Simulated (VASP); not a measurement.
# CdH2: band edges, masses and strain, part 6 of 11

Aim: the gap of CdH2, the masses at its band edges and their response to strain. The cell is generated by rule, not measured, and may not be a known phase.

VASP 6.6.1, plane waves and PAW; the level of theory is named at each step.

So far, least gap on mesh and path (eV): step 3 (bands on a dense mesh, PBE) 1.32; step 5 (bands with spin-orbit coupling, PBE, spin-orbit coupling) 1.33; step 8 (bands on the mesh of the strain series, PBE) 1.33.

## Step 9: Strained cell, atoms relaxed, strain hydrostatic -0.5 %

Level of this step: PBE; plane waves and PAW (Cd, H); invented cell (VASP).

Strain can move atoms inside the cell where symmetry leaves them free, so a relaxation comes before the gap is read.

File INCAR:

```
SYSTEM = CdH2
PREC = Accurate
ENCUT = 400
EDIFF = 1E-06
NELM = 100
ISMEAR = 0
SIGMA = 0.02
LREAL = .FALSE.
ALGO = Normal
GGA = PE
NBANDS = 13
LORBIT = 11
LWAVE = .FALSE.
LCHARG = .FALSE.
KPAR = 4
IBRION = 2
NSW = 30
ISIF = 2
EDIFFG = -0.003
```

File POSCAR:

```
CdH2
1.0
    3.3067835721      0.0000000000      0.0000000000
   -1.6533917856      2.8637585784      0.0000000000
    0.0000000000      0.0000000000      5.5854822500
Cd H
1 2
Direct
    0.0000000000      0.0000000000      0.0000000000
    0.3333333330      0.6666666670      0.1689367842
    0.6666666670      0.3333333330      0.8310632158
```

File KPOINTS:

```
Automatic mesh
0
Gamma
10 10 6
0 0 0
```

The projector-augmented-wave data sets are Cd and H (PBE family, release 64).

The run is started by

```
> mpirun -np 4 vasp_std
```

The program printed:

```text
[... set-up lines as in an earlier step ...]
 entering main loop
       N       E                     dE             d eps       ncg     rms          rms(c)
DAV:   1     0.619714677695E+02    0.61971E+02   -0.60232E+03  1944   0.761E+02
DAV:   2    -0.507541879105E+01   -0.67047E+02   -0.64170E+02  2202   0.217E+02
DAV:   3    -0.687328335811E+01   -0.17979E+01   -0.17960E+01  2192   0.390E+01
DAV:   4    -0.687811307997E+01   -0.48297E-02   -0.48296E-02  2162   0.206E+00
DAV:   5    -0.687814722443E+01   -0.34144E-04   -0.34144E-04  2197   0.149E-01    0.701E+00
DAV:   6    -0.633753792574E+01    0.54061E+00   -0.69983E-01  2458   0.108E+01    0.526E+00
DAV:   7    -0.623513001945E+01    0.10241E+00   -0.35281E-01  1942   0.402E+00    0.171E+00
DAV:   8    -0.623813109703E+01   -0.30011E-02   -0.43376E-02  2042   0.254E+00    0.258E-01
DAV:   9    -0.623856904314E+01   -0.43795E-03   -0.12662E-03  2127   0.461E-01    0.140E-01
DAV:  10    -0.623889056866E+01   -0.32153E-03   -0.30419E-04  2062   0.158E-01    0.195E-02
DAV:  11    -0.623890302224E+01   -0.12454E-04   -0.15121E-05  2212   0.318E-02    0.163E-02
DAV:  12    -0.623890379992E+01   -0.77768E-06   -0.25608E-06  2027   0.160E-02
   1 F= -.62389038E+01 E0= -.62389038E+01  d E =-.623890E+01
 curvature:   0.00 expect dE= 0.000E+00 dE for cont linesearch  0.000E+00
 trial: gam= 0.00000 g(F)=  0.142E-03 g(S)=  0.000E+00 ort = 0.000E+00 (trialstep = 0.100E+01)
 search vector abs. value=  0.142E-03
 bond charge predicted
       N       E                     dE             d eps       ncg     rms          rms(c)
DAV:   1    -0.623903590498E+01   -0.13288E-03   -0.19532E-03  1917   0.261E-01    0.117E-02
DAV:   2    -0.623903561720E+01    0.28778E-06   -0.93093E-06  1992   0.198E-02
   2 F= -.62390356E+01 E0= -.62390356E+01  d E =-.131817E-03
[...]
3 F= -.62393026E+01 E0= -.62393026E+01  d E =-.398843E-03
[...]
4 F= -.62392737E+01 E0= -.62392737E+01  d E =-.369892E-03
 curvature:   1.18 expect dE= 0.374E-04 dE for cont linesearch  0.374E-04
 ZBRENT: bracketing found
 ZBRENT: interpolating
 opt :   6.7955  next Energy=    -6.239384 (dE=-0.481E-03)
 bond charge predicted
       N       E                     dE             d eps       ncg     rms          rms(c)
DAV:   1    -0.623938995925E+01   -0.11663E-03   -0.20012E-02  1907   0.833E-01    0.413E-02
DAV:   2    -0.623938755677E+01    0.24025E-05   -0.93742E-05  1987   0.628E-02    0.288E-02
DAV:   3    -0.623938301057E+01    0.45462E-05   -0.12355E-05  2082   0.214E-02    0.304E-03
DAV:   4    -0.623938294395E+01    0.66613E-07   -0.55127E-07  1501   0.796E-03
   5 F= -.62393829E+01 E0= -.62393829E+01  d E =-.479144E-03
 curvature:  -2.58 expect dE=-0.294E-08 dE for cont linesearch -0.294E-08
 trial: gam= 0.00000 g(F)=  0.114E-08 g(S)=  0.000E+00 ort =-0.402E-06 (trialstep = 0.216E+01)
 search vector abs. value=  0.124E-08
 reached required accuracy - stopping structural energy minimisation
```

It took 15 s on 4 MPI ranks of AMD EPYC 7R43, shared host; peak memory 0.57 GiB; 59 s of CPU time.

OUTCAR, selected parts (step 9):

```text
   ENCUT  =  400.0 eV  29.40 Ry    5.42 a.u.   5.39  5.39  9.11*2*pi/ulx,y,z

   NELECT =      14.0000    total number of electrons

 E-fermi :  -2.0982

 k-point     1 :       0.0000    0.0000    0.0000
  band No.  band energies     occupation
    ...
      3      -9.6110      2.00000
      4      -9.2648      2.00000
      5      -9.2648      2.00000
      6      -8.4334      2.00000
      7      -4.0979      2.00000
      8       2.7309      0.00000
      9       6.7984      0.00000
     10       7.9049      0.00000
     11      11.2001      0.00000
     12      11.2001      0.00000
    ...

  Total       -1.4204994     -1.4204994     -0.2394428     -0.0000000      0.0000000      0.0000000
  in kB      -43.0277659    -43.0277659     -7.2528624     -0.0000000      0.0000000      0.0000000
  external PRESSURE =     -31.1027981 kB  Pullay stress =       0.0000000 kB

 POSITION                                       TOTAL-FORCE (eV/Angst)
 -----------------------------------------------------------------------------------
      0.00000      0.00000      0.00000        -0.000000      0.000000      0.000000
     -0.00000      1.90917      0.95616         0.000000      0.000000     -0.000109
      1.65339      0.95459      4.62933        -0.000000      0.000000      0.000109
 -----------------------------------------------------------------------------------
    total drift:                               -0.000000      0.000000     -0.000000

  FREE ENERGIE OF THE ION-ELECTRON SYSTEM (eV)
  ---------------------------------------------------
  free  energy   TOTEN  =        -6.2393829440 eV

  energy  without entropy=       -6.2393829440  energy(sigma->0) =       -6.23938294

[... 3 parts as in an earlier step ...]

[... 14 further parts left out ...]
```

CONTCAR:

```
CdH2
   1.00000000000000
     3.3067835721000001    0.0000000000000000    0.0000000000000000
    -1.6533917856000000    2.8637585784000001    0.0000000000000000
     0.0000000000000000    0.0000000000000000    5.5854822500000001
  Cd              H
     1     2
Direct
     0.0000000000000000    0.0000000000000000    0.0000000000000000
     0.3333333329999988    0.6666666670000012    0.1711861289101301
     0.6666666670000012    0.3333333329999988    0.8288138710898699
```

Relaxation path:

```
step  energy less that of the first step (eV)  largest force (eV/Å)
   1                                   0.0000                0.0383
   2                                  -0.0001                0.0329
   3                                  -0.0004                0.0158
   4                                  -0.0004                0.0181
   5                                  -0.0005                0.0001
```

The atoms that moved most (Å):

```
atom     dx     dy      dz  length
  H3  0.000  0.000  -0.013   0.013
  H2  0.000  0.000   0.013   0.013
```

Final coordinates:

```xyz
3
Lattice="3.3068 0.0000 0.0000 -1.6534 2.8638 0.0000 0.0000 0.0000 5.5855" Properties=species:S:1:pos:R:3 pbc="T T T"
Cd    0.0000    0.0000    0.0000
H     0.0000    1.9092    0.9562
H     1.6534    0.9546    4.6293
```

This step gave:

* SCF cycles: 26
* bands: 13
* free energy (TOTEN): -6.239 eV
* Fermi energy: -2.098 eV
* pressure: -3.110 GPa
* valence top at k: 0.2, 0.2, 0
* conduction bottom at k: 0.3, 0.3, 0
* least direct gap at k: 0.3, 0.3, 0
* gap on the k-mesh: 1.725 eV
* least direct gap on the k-mesh: 2.246 eV

First to last step the energy falls by 0.000 eV; the largest move, 0.013 Å, is that of H3 and 1 other atom alike.

## Step 10: Bands of the strained cell, strain hydrostatic -0.5 %

The gap is read at the strained, relaxed geometry.

INCAR, as its differences from that of step 9:

```diff
@@ -10,3 +10,3 @@
 GGA = PE
-NBANDS = 13
+NBANDS = 20
 LORBIT = 11
@@ -15,5 +15,2 @@
 KPAR = 4
-IBRION = 2
-NSW = 30
 ISIF = 2
-EDIFFG = -0.003
```

File POSCAR:

```
CdH2
1.0
    3.3067835721      0.0000000000      0.0000000000
   -1.6533917856      2.8637585784      0.0000000000
    0.0000000000      0.0000000000      5.5854822500
Cd H
1 2
Direct
    0.0000000000      0.0000000000      0.0000000000
    0.3333333330      0.6666666670      0.1711861289
    0.6666666670      0.3333333330      0.8288138711
```

KPOINTS is that of step 9.

File KPOINTS_OPT:

```
Line mode
16
Line-mode
Reciprocal
  0.00000000   0.00000000   0.00000000 GAMMA
  0.50000000   0.00000000   0.00000000 M

  0.50000000   0.00000000   0.00000000 M
  0.33333333   0.33333333   0.00000000 K

  0.33333333   0.33333333   0.00000000 K
  0.00000000   0.00000000   0.00000000 GAMMA

  0.00000000   0.00000000   0.00000000 GAMMA
  0.00000000   0.00000000   0.50000000 A

  0.00000000   0.00000000   0.50000000 A
  0.50000000   0.00000000   0.50000000 L

  0.50000000   0.00000000   0.50000000 L
  0.33333333   0.33333333   0.50000000 H

  0.33333333   0.33333333   0.50000000 H
  0.00000000   0.00000000   0.50000000 A

  0.50000000   0.00000000   0.50000000 L
  0.50000000   0.00000000   0.00000000 M

  0.33333333   0.33333333   0.00000000 K
  0.33333333   0.33333333   0.50000000 H
```

The run is started by

```
> mpirun -np 4 vasp_std
```

The program printed:

```text
[... set-up lines as in an earlier step ...]
 entering main loop
       N       E                     dE             d eps       ncg     rms          rms(c)
DAV:   1     0.702012357042E+02    0.70201E+02   -0.56684E+03  3024   0.495E+02
DAV:   2    -0.470854320581E+01   -0.74910E+02   -0.69718E+02  3228   0.160E+02
DAV:   3    -0.687065299528E+01   -0.21621E+01   -0.21552E+01  3520   0.294E+01
DAV:   4    -0.687679993719E+01   -0.61469E-02   -0.61466E-02  3224   0.155E+00
DAV:   5    -0.687683907894E+01   -0.39142E-04   -0.39142E-04  3356   0.109E-01    0.694E+00
DAV:   6    -0.633709664522E+01    0.53974E+00   -0.48416E-01  3416   0.700E+00    0.525E+00
DAV:   7    -0.623542526013E+01    0.10167E+00   -0.29112E-01  3232   0.257E+00    0.165E+00
DAV:   8    -0.623846523110E+01   -0.30400E-02   -0.37940E-02  3184   0.156E+00    0.248E-01
DAV:   9    -0.623910826585E+01   -0.64303E-03   -0.80246E-04  3280   0.258E-01    0.126E-01
DAV:  10    -0.623936828619E+01   -0.26002E-03   -0.23599E-04  3148   0.104E-01    0.211E-02
DAV:  11    -0.623938261019E+01   -0.14324E-04   -0.15086E-05  3296   0.212E-02    0.101E-02
DAV:  12    -0.623938282738E+01   -0.21719E-06   -0.10351E-06  3228   0.753E-03
   1 F= -.62393828E+01 E0= -.62393828E+01  d E =-.783212E-38
 Start KPOINTS_OPT (optional k-point list driver)
k-point batch [1-72\144]
       N       E                     dE             ncg
DAV:   1    -0.280073453398E+04   -0.20107E+05     3064
DAV:   2    -0.823236227587E+04   -0.54316E+04     3292
DAV:   3    -0.838442218361E+04   -0.15206E+03     3584
DAV:   4    -0.838487834357E+04   -0.45616E+00     3312
DAV:   5    -0.838488178079E+04   -0.34372E-02     3388
DAV:   6    -0.838488182292E+04   -0.42133E-04     3532
DAV:   7    -0.838488182343E+04   -0.50644E-06     2820
k-point batch [73-144\144]
       N       E                     dE             ncg
DAV:   1    -0.273386395476E+04   -0.34296E+05     3096
DAV:   2    -0.791255076586E+04   -0.51787E+04     3344
DAV:   3    -0.806543188691E+04   -0.15288E+03     3420
DAV:   4    -0.806586953508E+04   -0.43765E+00     3172
DAV:   5    -0.806587254121E+04   -0.30061E-02     3320
DAV:   6    -0.806587257678E+04   -0.35569E-04     3340
DAV:   7    -0.806587257721E+04   -0.43261E-06     2340
```

The job ended after 19 s (4 MPI ranks; peak memory 0.69 GiB).

OUTCAR, selected parts (step 10):

```text
   NELECT =      14.0000    total number of electrons

 E-fermi :  -2.0460

 k-point     1 :       0.0000    0.0000    0.0000
  band No.  band energies     occupation
    ...
      3      -9.6116      2.00000
      4      -9.2653      2.00000
      5      -9.2653      2.00000
      6      -8.4336      2.00000
      7      -4.0979      2.00000
      8       2.7307      0.00000
      9       6.7983      0.00000
     10       7.9048      0.00000
     11      11.1999      0.00000
     12      11.1999      0.00000
    ...

  Total       -1.4175244     -1.4175244     -0.2330650     -0.0000000      0.0000000     -0.0000000
  in kB      -42.9376510    -42.9376510     -7.0596755     -0.0000000      0.0000000     -0.0000000
  external PRESSURE =     -30.9783258 kB  Pullay stress =       0.0000000 kB

 POSITION                                       TOTAL-FORCE (eV/Angst)
 -----------------------------------------------------------------------------------
      0.00000      0.00000      0.00000        -0.000000      0.000000      0.000000
     -0.00000      1.90917      0.95616         0.000000      0.000000     -0.000169
      1.65339      0.95459      4.62933         0.000000     -0.000000      0.000169
 -----------------------------------------------------------------------------------
    total drift:                               -0.000000      0.000000     -0.000000

  FREE ENERGIE OF THE ION-ELECTRON SYSTEM (eV)
  ---------------------------------------------------
  free  energy   TOTEN  =        -6.2393828274 eV

  energy  without entropy=       -6.2393828274  energy(sigma->0) =       -6.23938283

[... 8 parts as in an earlier step ...]

[... 9 further parts left out ...]
```

This step gave:

- SCF cycles: 12
- bands: 20
- Fermi energy: -2.046 eV
- pressure: -3.098 GPa
- least gap on mesh and path: 1.367 eV
- least direct gap on mesh and path: 2.246 eV
- valence top at k: 0.2222, 0.2222, 0
- conduction bottom at k: 0.3333, 0.3333, 0
- least direct gap at k: 0.2889, 0.2889, 0

Electronic bands along the path, in eV, zero at the valence-band top; v1 is the highest filled band, c1 the lowest empty one:

```
          point     v4     v3     v2     v1    c1    c2     c3     c4
              Γ  -7.15  -7.15  -6.32  -1.99  4.84  8.91  10.02  13.31
0.53 of the way  -7.23  -7.17  -5.41  -0.64  4.99  5.99   7.43   9.96
              M  -7.14  -6.92  -3.21  -1.01  3.44  4.85   8.55   8.70
0.47 of the way  -7.15  -7.10  -2.66  -0.88  2.76  5.29   6.98   8.92
              K  -7.35  -7.18  -1.20  -1.20  1.37  6.71   6.71   6.84
0.53 of the way  -7.24  -7.16  -5.34  -0.60  5.54  6.05   6.31   9.92
              Γ  -7.15  -7.15  -6.32  -1.99  4.84  8.91  10.02  13.31
0.53 of the way  -7.15  -7.15  -6.26  -2.24  5.58  8.80  10.23  13.38
              A  -7.15  -7.15  -6.21  -2.44  6.32  8.60  10.98  11.47
0.47 of the way  -7.26  -7.18  -5.56  -1.30  5.36  6.94   9.24  10.50
              L  -7.14  -6.93  -3.15  -0.93  3.12  4.05   8.66   9.61
0.47 of the way  -7.15  -7.10  -2.60  -0.82  2.68  4.48   6.45   8.83
              H  -7.35  -7.18  -1.16  -1.16  1.51  5.84   6.02   6.02
0.47 of the way  -7.26  -7.11  -4.87  -0.67  4.85  5.13   8.58   9.89
              A  -7.15  -7.15  -6.21  -2.44  6.32  8.60  10.98  11.47
      jump to L  -7.14  -6.93  -3.15  -0.93  3.12  4.05   8.66   9.61
0.53 of the way  -7.14  -6.93  -3.18  -0.98  3.29  4.46   8.60   9.04
              M  -7.14  -6.92  -3.21  -1.01  3.44  4.85   8.55   8.70
      jump to K  -7.35  -7.18  -1.20  -1.20  1.37  6.71   6.71   6.84
0.47 of the way  -7.35  -7.18  -1.18  -1.18  1.43  6.34   6.36   6.36
              H  -7.35  -7.18  -1.16  -1.16  1.51  5.84   6.02   6.02
```

Of the projections kept (Cd, H), the largest for each band there; the rest of the weight can lie on other orbitals:

```
point       v4       v3       v2       v1       c1       c2       c3       c4
    Γ  Cd 1.00  Cd 1.00  Cd 0.83   H 0.74  Cd 0.92   H 0.73   H 0.69  Cd 0.95
    M  Cd 1.00  Cd 1.00   H 0.63  Cd 0.72  Cd 0.57  Cd 0.80  Cd 0.92  Cd 0.79
    K  Cd 1.00  Cd 1.00   H 0.53   H 0.53  Cd 0.98  Cd 0.63  Cd 0.63  Cd 0.96
    Γ  Cd 1.00  Cd 1.00  Cd 0.83   H 0.74  Cd 0.92   H 0.73   H 0.69  Cd 0.95
    A  Cd 1.00  Cd 1.00  Cd 0.83   H 0.73   H 1.00  Cd 0.53  Cd 0.74   H 0.63
    L  Cd 1.00  Cd 1.00   H 0.63  Cd 0.71  Cd 0.63  Cd 0.84  Cd 0.93  Cd 0.64
```

Between step 8 and this run (strain hydrostatic -0.5 %) the value for the least gap on mesh and path moves from 1.33 eV to 1.37 eV.

## Step 11: Strained cell, atoms relaxed, strain hydrostatic 0.5 %

INCAR, as its differences from that of step 10:

```diff
@@ -10,3 +10,3 @@
 GGA = PE
-NBANDS = 20
+NBANDS = 13
 LORBIT = 11
@@ -15,2 +15,5 @@
 KPAR = 4
+IBRION = 2
+NSW = 30
 ISIF = 2
+EDIFFG = -0.003
```

File POSCAR:

```
CdH2
1.0
    3.3400175779      0.0000000000      0.0000000000
   -1.6700087884      2.8925400716      0.0000000000
    0.0000000000      0.0000000000      5.6416177500
Cd H
1 2
Direct
    0.0000000000      0.0000000000      0.0000000000
    0.3333333330      0.6666666670      0.1689367842
    0.6666666670      0.3333333330      0.8310632158
```

KPOINTS is that of step 10.

The run is started by

```
> mpirun -np 4 vasp_std
```

The program printed:

```text
[... set-up lines as in an earlier step ...]
 entering main loop
       N       E                     dE             d eps       ncg     rms          rms(c)
DAV:   1     0.598154248683E+02    0.59815E+02   -0.59903E+03  1968   0.756E+02
DAV:   2    -0.509844540551E+01   -0.64914E+02   -0.62058E+02  2237   0.214E+02
DAV:   3    -0.684890770134E+01   -0.17505E+01   -0.17488E+01  2167   0.384E+01
DAV:   4    -0.685351445304E+01   -0.46068E-02   -0.46067E-02  2157   0.203E+00
[...]
DAV:  10    -0.621259756837E+01   -0.33047E-03   -0.32149E-04  2047   0.162E-01    0.200E-02
DAV:  11    -0.621261026311E+01   -0.12695E-04   -0.15372E-05  2227   0.315E-02    0.151E-02
DAV:  12    -0.621261101069E+01   -0.74758E-06   -0.23286E-06  2027   0.149E-02
   1 F= -.62126110E+01 E0= -.62126110E+01  d E =-.621261E+01
[...]
2 F= -.62127379E+01 E0= -.62127379E+01  d E =-.126862E-03
[...]
3 F= -.62130011E+01 E0= -.62130011E+01  d E =-.390054E-03
[...]
4 F= -.62130053E+01 E0= -.62130053E+01  d E =-.394285E-03
[...]
5 F= -.62130904E+01 E0= -.62130904E+01  d E =-.479411E-03
[...]
reached required accuracy - stopping structural energy minimisation
```

The job ended after 17 s (4 MPI ranks; peak memory 0.59 GiB).

From OUTCAR (step 11):

```text
  Total       -1.6857772     -1.6857772     -0.2358808     -0.0000000     -0.0000000      0.0000000
  in kB      -49.5540296    -49.5540296     -6.9338003     -0.0000000     -0.0000000      0.0000000
  external PRESSURE =     -35.3472865 kB  Pullay stress =       0.0000000 kB

 POSITION                                       TOTAL-FORCE (eV/Angst)
 -----------------------------------------------------------------------------------
      0.00000      0.00000      0.00000        -0.000000      0.000000      0.000000
     -0.00000      1.92836      0.94035         0.000000     -0.000000      0.000091
      1.67001      0.96418      4.70127         0.000000      0.000000     -0.000091
 -----------------------------------------------------------------------------------
    total drift:                               -0.000000     -0.000000     -0.000000

  FREE ENERGIE OF THE ION-ELECTRON SYSTEM (eV)
  ---------------------------------------------------
  free  energy   TOTEN  =        -6.2130904214 eV

  energy  without entropy=       -6.2130904214  energy(sigma->0) =       -6.21309042

[... 2 parts as in an earlier step ...]

[... 2 further parts left out ...]
[key lines of the parts left out:]
E-fermi :  -2.1547
```

Step by step:

```
step  energy less that of the first step (eV)  largest force (eV/Å)
   1                                   0.0000                0.0375
   2                                  -0.0001                0.0324
   3                                  -0.0004                0.0162
   4                                  -0.0004                0.0159
   5                                  -0.0005                0.0001
```

The atoms that moved most (Å):

```
atom     dx     dy      dz  length
  H3  0.000  0.000   0.013   0.013
  H2  0.000  0.000  -0.013   0.013
```

The relaxed structure:

```xyz
3
Lattice="3.3400 0.0000 0.0000 -1.6700 2.8925 0.0000 0.0000 0.0000 5.6416" Properties=species:S:1:pos:R:3 pbc="T T T"
Cd    0.0000    0.0000    0.0000
H     0.0000    1.9284    0.9403
H     1.6700    0.9642    4.7013
```

From the first step to the last the energy fell by 0.000 eV, and the largest move was 0.013 Å (H3 and 1 other atom alike).

(Continued in part 7 of 11.)

[Lines on the potential files, build, host, timing and source positions are cut from VASP's logs without a mark.]

[Logs are printed without paths, hosts, clocks, repeated set-up lines and the standing remarks that a program may print on its own settings, such as how far it seeks lower states.]

[Hosts, paths, dates, database ids (printed as entryN), source tags and the programs' standing remarks are cut or masked in the printed files.]

[In band tables of VASP the shares of atoms and orbitals are scaled to a sum of 1 inside the atoms' spheres.]
